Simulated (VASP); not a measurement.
Method: PBEsol GGA, VASP's PBE PAW potentials (set 64) (plane waves; VASP 6.6.1).

Input for VASP

File KPOINTS:
```
Automatic
0
gamma
7 7 4
```

**POSCAR**
```
InN
5.7566370
  0.6193777721   0.0000000000   0.0000000000
 -0.3096887992   0.5363968581   0.0000000000
  0.0000000000   0.0000000000   1.0000000000
In N
2 2
Direct
  0.6666670000   0.3333330000   0.5004800000
  0.3333330000   0.6666670000   0.0004800000
  0.6666670000   0.3333330000   0.8795200000
  0.3333330000   0.6666670000   0.3795200000
```

**INCAR**
```
SYSTEM = InN
PREC = Accurate
ENCUT = 400
EDIFF = 1E-01
NELM = 100
ALGO = Normal
LREAL = .FALSE.
LASPH = .TRUE.
ISMEAR = 1
SIGMA = 0.136
GGA = PS
LMAXMIX = 4
LWAVE = .FALSE.
LCHARG = .FALSE.
ISIF = 2
```

POTCAR, in this order: In_d N (PBE.64 set). Program: vasp_std.

**Question.** What will the output report for the number of irreducible k-points (NKPTS), largest plane-wave count, number of space-group operations, FFT grid (NGX, NGY, NGZ)?

**Answer.** 
```
Property                                       Value
--------------------------------------  ------------
number of irreducible k-points (NKPTS)            24
largest plane-wave count                        1182
number of space-group operations                  12
FFT grid (NGX, NGY, NGZ)                24 × 24 × 40
```

The structure comes from a computed database's InN entry; how it stands against other phases isn't given here. The cell was not relaxed at this level. The run is one of a series of settings (EDIFF = 1E-01 against the base run), some of them coarse on purpose.
